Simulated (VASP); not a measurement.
# CrB (Fm-3m) in VASP: further runs

Runs on CrB. Level: PBE. Tasks: single point, relaxation of cell and atoms.

Program: VASP 6.6.1. These are calculated values, not measurements. Logs are shortened: lines on timing, memory, paths and dates and some standing lists are left out, and cuts for length are marked.

### 1 The cell of the first run

Symmetry: Fm-3m, No. 225, cubic system. Conventional cell: a = 4.159 Å, b = 4.159 Å, c = 4.159 Å, α = 90.00°, β = 90.00°, γ = 90.00°. Within 2.8 Å of Cr (site symmetry m-3m) lie 6 B at 2.08 Å. Within 2.8 Å of B (site symmetry m-3m) lie 6 Cr at 2.08 Å.

The cell was generated, and may not be a known phase.

### 2 Single point, PBE

File INCAR:

```
  ALGO = Normal
  EDIFF = 1E-6
  ENCUT = 500
  GGA = PE
  GGA_COMPAT = False
  ISIF = 2
  ISMEAR = 0
  LASPH = True
  LCHARG = False
  LREAL = False
  LWAVE = False
  NBANDS = 14
  NELM = 120
  PREC = Accurate
  SIGMA = 0.1
```

File KPOINTS:

```
k-points
0
Gamma
  22 22 22
```

File POSCAR:

```
CrB
1.0
    0.0000000000      2.0797135959      2.0797135959
    2.0797135959      0.0000000000      2.0797135959
    2.0797135959      2.0797135959      0.0000000000
Cr B
1 1
Direct
    0.5000000000      0.5000000000      0.5000000000
    0.0000000000      0.0000000000      0.0000000000
```

Potentials or basis: VASP PAW PBE potentials, release 64 (Cr_pv, B).

Run with:

```console
$ cat potpaw_PBE.64/Cr_pv/POTCAR potpaw_PBE.64/B/POTCAR > POTCAR
$ mpirun -np 1 vasp_std > vasp.out
```

OUTCAR:

```text
EDIFF = 1E-6
   ENCUT = 500
   GGA = PE
   ISIF = 2
   ISMEAR = 0
   LASPH = True
   LREAL = False
   NELM = 120
   PREC = Accurate

 ion  position               nearest neighbor table
   1  0.500  0.500  0.500-   2 2.08   2 2.08   2 2.08   2 2.08   2 2.08   2 2.08
   2  0.000  0.000  0.000-   1 2.08   1 2.08   1 2.08   1 2.08   1 2.08   1 2.08

  LATTYP: Found a face centered cubic cell.
 ALAT       =     4.1594271918

  Lattice vectors:

 A1 = (   0.0000000000,   2.0797135959,   2.0797135959)
 A2 = (   2.0797135959,   0.0000000000,   2.0797135959)
 A3 = (   2.0797135959,   2.0797135959,   0.0000000000)

Analysis of symmetry for initial positions (statically):
=====================================================================
 Subroutine PRICEL returns:
 Original cell was already a primitive cell.

 Routine SETGRP: Setting up the symmetry group for a
 face centered cubic supercell.

 Subroutine GETGRP returns: Found 48 space group operations
 (whereof 48 operations were pure point group operations)
 out of a pool of 48 trial point group operations.

The static configuration has the point symmetry O_h .

Analysis of symmetry for dynamics (positions and initial velocities):
=====================================================================
 Subroutine PRICEL returns:
 Original cell was already a primitive cell.

 Routine SETGRP: Setting up the symmetry group for a
 face centered cubic supercell.

 Subroutine GETGRP returns: Found 48 space group operations
 (whereof 48 operations were pure point group operations)
 out of a pool of 48 trial point group operations.

The dynamic configuration has the point symmetry O_h .

 Subroutine INISYM returns: Found 48 space group operations
 (whereof 48 operations are pure point group operations),
 and found     1 'primitive' translations

----------------------------------------------------------------------------------------

                                     Primitive cell

  volume of cell :      17.9904

  direct lattice vectors                    reciprocal lattice vectors
     0.000000000  2.079713596  2.079713596    -0.240417720  0.240417720  0.240417720
     2.079713596  0.000000000  2.079713596     0.240417720 -0.240417720  0.240417720
     2.079713596  2.079713596  0.000000000     0.240417720  0.240417720 -0.240417720

  length of vectors
     2.941159173  2.941159173  2.941159173     0.416415705  0.416415705  0.416415705

  position of ions in fractional coordinates (direct lattice)
     0.500000000  0.500000000  0.500000000
     0.000000000  0.000000000  0.000000000

  ion indices of the primitive-cell ions
   primitive index   ion index
                 1           1
                 2           2

----------------------------------------------------------------------------------------

 KPOINTS: k-points

Automatic generation of k-mesh.
 Grid dimensions read from file:
 generate k-points for:   22   22   22

 Generating k-lattice:

  Cartesian coordinates                     Fractional coordinates (reciprocal lattice)
    -0.010928078  0.010928078  0.010928078     0.045454545  0.000000000  0.000000000
     0.010928078 -0.010928078  0.010928078     0.000000000  0.045454545  0.000000000
     0.010928078  0.010928078 -0.010928078     0.000000000  0.000000000  0.045454545

  Length of vectors
     0.018927987  0.018927987  0.018927987

  Shift w.r.t. Gamma in fractional coordinates (k-lattice)
     0.000000000  0.000000000  0.000000000

 Subroutine IBZKPT returns following result:
 ===========================================

 Found    328 irreducible k-points:

 Following reciprocal coordinates:
            Coordinates               Weight
  0.000000  0.000000  0.000000      1.000000
  0.045455  0.000000  0.000000      8.000000
  0.090909  0.000000  0.000000      8.000000
  0.136364  0.000000  0.000000      8.000000
  0.181818  0.000000  0.000000      8.000000
  0.227273  0.000000  0.000000      8.000000
[... 16 lines left out ...]
  0.500000  0.045455  0.000000     24.000000
 -0.454545  0.045455  0.000000     24.000000
 [... further k-points ...]
   k-points           NKPTS =    328   k-points in BZ     NKDIM =    328   number of bands    NBANDS=     14
   number of dos      NEDOS =    301   number of ions     NIONS =      2
   total plane-waves  NPLWV =  13824
   dimension x,y,z NGX =    24 NGY =   24 NGZ =   24
   dimension x,y,z NGXF=    48 NGYF=   48 NGZF=   48
   ions per type =               1   1
   NGX,Y,Z   is equivalent  to a cutoff of  13.57, 13.57, 13.57 a.u.
   NGXF,Y,Z  is equivalent  to a cutoff of  27.13, 27.13, 27.13 a.u.
 SYSTEM =  unknown system
   PREC   = accura    normal or accurate (medium, high low for compatibility)
   ISTART =      0    job   : 0-new  1-cont  2-samecut
   ICHARG =      2    charge: 1-file 2-atom 10-const
   ISPIN  =      1    spin polarized calculation?
   LNONCOLLINEAR =      F non collinear calculations
   LSORBIT =      F    spin-orbit coupling
   LASPH  =      T    aspherical Exc in radial PAW
   ENCUT  =  500.0 eV  36.75 Ry    6.06 a.u.   5.36  5.36  5.36*2*pi/ulx,y,z
   NELM   =    120;   NELMIN=  2; NELMDL= -5     # of ELM steps
   EDIFF  = 0.1E-05   stopping-criterion for ELM
   LREAL  =      F    real-space projection
   EDIFFG = 0.1E-04   stopping-criterion for IOM
   NSW    =      0    number of steps for IOM
   IBRION =     -1    ionic relax: 0-MD 1-quasi-New 2-CG
   NFREE  =      0    steps in history (QN), initial steepest desc. (CG)
   ISIF   =      2    stress and relaxation
   ISYM   =      2    0-nonsym 1-usesym 2-fastsym
   POTIM  = 0.5000    time-step for ionic-motion
   TEBEG  =    0.0;   TEEND  =   0.0 temperature during run
   PSTRESS=    0.0 pullay stress
   NELECT =      15.0000    total number of electrons
   NUPDOWN=      -1.0000    fix difference up-down
   EMIN   =  10.00;   EMAX   =-10.00  energy-range for DOS
   EFERMI =   0.00;   METHOD = LEGACY
   ISMEAR =     0;   SIGMA  =   0.10  broadening in eV -4-tet -1-fermi 0-gaus
   EFERMI_NEDOS =   21; number of points for ismear=-14 and -15
   IALGO  =     38    algorithm
   IMIX   =      4    mixing-type and parameters
     AMIX     =   0.40;   BMIX     =  1.00
     AMIX_MAG =   1.60;   BMIX_MAG =  1.00
  volume/ion in A,a.u.               =       9.00        60.70
  Fermi-wavevector in a.u.,A,eV,Ry     =   1.540843  2.911771 32.302913  2.374197
  Thomas-Fermi vector in A             =   2.646873
   LORBIT       =      0    0 simple, 1 ext, 2 COOP (PROOUT), +10 PAW based schemes
   GGA     = PE    functional components
   LHFCALC =     F    Hartree Fock is set to
   AEXX    =    0.0000 exact exchange contribution
   IVDW    =     0    specifies the selected vdW correction
   LEPSILON=     F    determine dielectric tensor
   LRPA    =     F    only Hartree local field effects (RPA)
 non-spin polarized calculation
 Gauss-broadening in eV      SIGMA  =   0.10
  energy-cutoff  :      500.00
  volume of cell :       17.99
 maximum number of plane-waves:       471
 NGX is ok and might be reduce to    24
   NGX = 11   NGY = 11   NGZ = 11

 number of electron      15.0000003 magnetization

 Free energy of the ion-electron system (eV)
  ---------------------------------------------------
  ext. energy  EPLUGINS =         0.00000000
  ---------------------------------------------------
  free energy    TOTEN  =       -16.36157902 eV

  energy without entropy =      -16.35416001  energy(sigma->0) =      -16.35786951

 E-fermi :   9.8678     XC(G=0): -13.2133

 val. band max:        9.8673037053   @ k =  -0.2727   0.0455   0.0000
 cond. band min:       9.8770148442   @ k =   0.3182   0.0000   0.0000
 fundamental gap:      0.0097111389
 Fermi energy:         9.8678263993

 k-point     1 :       0.0000    0.0000    0.0000
  band No.  band energies     occupation
      1     -33.4090      2.00000
      2     -33.4090      2.00000
      3     -33.4090      2.00000
      4      -1.9454      2.00000
      5       8.5797      2.00000
      6       8.5797      2.00000
      7       8.5797      2.00000
      8       9.3374      2.00000
      9       9.3374      2.00000
     10      14.0960      0.00000
     11      14.0960      0.00000
     12      14.0960      0.00000
     13      16.9281      0.00000
     14      24.5942      0.00000

 k-point     2 :       0.0455    0.0000    0.0000
  band No.  band energies     occupation
      1     -33.4141      2.00000
      2     -33.4096      2.00000
      3     -33.4096      2.00000
      4      -1.8922      2.00000
      5       8.5135      2.00000
      6       8.5886      2.00000
      7       8.5886      2.00000
      8       9.2599      2.00000
      9       9.2599      2.00000
     10      14.0512      0.00000
     11      14.2242      0.00000
     12      14.2242      0.00000
     13      16.9281      0.00000
     14      24.5137      0.00000

 k-point     3 :       0.0909    0.0000    0.0000
  band No.  band energies     occupation
      1     -33.4293      2.00000
      2     -33.4114      2.00000
      3     -33.4114      2.00000
      4      -1.7337      2.00000
      5       8.3192      2.00000
      6       8.5706      2.00000
      7       8.5706      2.00000
      8       9.1028      2.00000
      9       9.1028      2.00000
     10      13.9231      0.00000
     11      14.5745      0.00000
     12      14.5745      0.00000
     13      16.9282      0.00000
     14      24.2776      0.00000
[... 324 lines left out ...]
 k-point    23 :       0.5000    0.0455    0.0000
  band No.  band energies     occupation
      1     -33.6570      2.00000
      2     -33.4418      2.00000
      3     -33.4400      2.00000
      4       2.9565      2.00000
      5       3.4957      2.00000
      6       6.4314      2.00000
      7       6.4819      2.00000
      8      10.4305      0.00000
      9      10.4483      0.00000
     10      12.1796      0.00000
     11      16.9285      0.00000
     12      18.4151      0.00000
     13      18.4203      0.00000
     14      20.4649      0.00000

 k-point    24 :      -0.4545    0.0455    0.0000
  band No.  band energies     occupation
      1     -33.6553      2.00000
      2     -33.4427      2.00000
      3     -33.4387      2.00000
      4       2.7345      2.00000
      5       3.7163      2.00000
      6       6.4624      2.00000
      7       6.4732      2.00000
      8      10.3957      0.00000
      9      10.4568      0.00000
     10      12.1938      0.00000
     11      16.9285      0.00000
     12      18.2313      0.00000
     13      18.5652      0.00000
     14      20.4753      0.00000

 [... further k-points ...]

------------------------ aborting loop because EDIFF is reached ----------------------------------------

  FORCE on cell =-STRESS in cart. coord.  units (eV):
  Direction    XX          YY          ZZ          XY          YZ          ZX
  --------------------------------------------------------------------------------------
  -------------------------------------------------------------------------------------
  Total       -0.0304371     -0.0304371     -0.0304371     -0.0000000     -0.0000000     -0.0000000
  in kB       -2.7106500     -2.7106500     -2.7106500     -0.0000000     -0.0000000     -0.0000000
  external PRESSURE =      -2.7106500 kB  Pullay stress =       0.0000000 kB

 VOLUME and BASIS-vectors are now :
 -----------------------------------------------------------------------------
  energy-cutoff  :      500.00
  volume of cell :       17.99
      direct lattice vectors                 reciprocal lattice vectors
     0.000000000  2.079713596  2.079713596    -0.240417720  0.240417720  0.240417720
     2.079713596  0.000000000  2.079713596     0.240417720 -0.240417720  0.240417720
     2.079713596  2.079713596  0.000000000     0.240417720  0.240417720 -0.240417720

 POSITION                                       TOTAL-FORCE (eV/Angst)
 -----------------------------------------------------------------------------------
      2.07971      2.07971      2.07971        -0.000000     -0.000000     -0.000000
      0.00000      0.00000      0.00000         0.000000      0.000000      0.000000
 -----------------------------------------------------------------------------------
    total drift:                               -0.000000     -0.000000      0.000000

  FREE ENERGIE OF THE ION-ELECTRON SYSTEM (eV)
  ---------------------------------------------------
  free  energy   TOTEN  =       -16.3615790168 eV

  energy  without entropy=      -16.3541600084  energy(sigma->0) =      -16.35786951
```

It took 1.8 min on 1 thread of Intel Xeon 8481C, shared host; peak memory 0.2 GiB.

What came out:

```
Free energy            : -16.3616 eV
Pressure               : -0.3 GPa
Band gap on the k mesh : zero (an odd number of electrons rules out a gap without spin polarisation)
```

Levels at points of the mesh, in eV from the Fermi level:
| k point | band 3 | band 4 | band 5 | band 6 | band 7 | band 8 | band 9 | band 10 | band 11 | band 12 |
| --- | --- | --- | --- | --- | --- | --- | --- | --- | --- | --- |
| (0.00, 0.00, 0.00) | -43.28 | -11.81 | -1.29 | -1.29 | -1.29 | -0.53 | -0.53 | 4.23 | 4.23 | 4.23 |
| (0.50, 0.00, 0.00) | -43.31 | -6.82 | -6.50 | -3.42 | -3.42 | 0.57 | 0.57 | 2.32 | 7.06 | 8.76 |
| (0.50, 0.50, 0.00) | -43.37 | -7.76 | -4.18 | -3.26 | 0.29 | 1.02 | 1.02 | 1.02 | 1.02 | 4.69 |

Caveat: an empty level that is flat over the whole mesh can mark a ghost state of the potentials, or a narrow d or f band; an odd number of electrons without spin polarisation forces a metal; a magnetic or distorted state may lie lower; the run has no spin polarisation. Spin polarisation is off, so any magnetic state and its effect on volume and gap are missing.

### 3 Single point, PBE, collinear spin, ferromagnetic start

File INCAR:

```
SYSTEM = CrB
ALGO     = Normal         ! electronic algorithm
EDIFF    = 1E-6           ! SCF threshold, eV
ENCUT    = 500            ! plane-wave cutoff, eV
GGA      = PE             ! functional
GGA_COMPAT= .FALSE.      
ISIF     = 2              ! what is computed and relaxed
ISMEAR   = 0              ! smearing method
ISPIN    = 2              ! spin polarisation
LASPH    = .TRUE.         ! aspherical terms in the spheres
LCHARG   = .FALSE.        ! write CHGCAR
LMAXMIX  = 4              ! l up to which the mixer works
LORBIT   = 11             ! projections on sites
LREAL    = .FALSE.        ! projectors in reciprocal space
LWAVE    = .FALSE.        ! write WAVECAR
MAGMOM   = 3 0            ! initial moments
NBANDS   = 18             ! bands
NELM     = 200            ! most SCF steps
PREC     = Accurate       ! precision mode
SIGMA    = 0.1            ! smearing width, eV
```

File KPOINTS:

```
k-points
0
G
  8 8 8
  0 0 0
```

POSCAR is that of step 2.

Potentials or basis: VASP PAW PBE potentials, release 64 (Cr_pv, B).

Run with:

```console
$ cat potpaw_PBE.64/Cr_pv/POTCAR potpaw_PBE.64/B/POTCAR > POTCAR
$ mpirun -np 1 vasp_std > vasp.out
```

Wall time 20 s (1 thread of Intel Xeon 8481C, shared host); peak memory 0.15 GiB.

The run converged. Its results:

```
Free energy                                           : -16.3624 eV
Pressure                                              : -0.3 GPa
Net moment                                            : 0.00 μB per cell
Valence electrons inside the program's atomic spheres : Cr 11.16; B 1.94
```

Levels at points of the mesh, in eV from the Fermi level:
Spin up:
| k point | band 5 | band 6 | band 7 | band 8 | band 9 | band 10 |
| --- | --- | --- | --- | --- | --- | --- |
| (0.00, 0.00, 0.00) | -1.28 | -1.28 | -1.28 | -0.52 | -0.52 | 4.23 |
| (0.50, 0.00, 0.00) | -6.50 | -3.42 | -3.42 | 0.59 | 0.59 | 2.33 |
| (0.50, 0.50, 0.00) | -4.17 | -3.25 | 0.30 | 1.02 | 1.02 | 1.03 |
Spin down:
```
           k point  band 3  band 4  band 5  band 6  band 7  band 8  band 9  band 10  band 11  band 12
(0.00, 0.00, 0.00)  -43.26  -11.81   -1.28   -1.28   -1.28   -0.52   -0.52     4.23     4.23     4.23
(0.50, 0.00, 0.00)  -43.29   -6.81   -6.50   -3.41   -3.41    0.59    0.59     2.33     7.08     8.77
(0.50, 0.50, 0.00)  -43.35   -7.75   -4.17   -3.25    0.30    1.02    1.02     1.03     1.03     4.70
```

Caveat: an empty level that is flat over the whole mesh can mark a ghost state of the potentials, or a narrow d or f band; the moments typed at the start vanished in this run.

[end of part 1 of 2]

The gap in the log of VASP goes by the Fermi energy; the results here count the filled bands.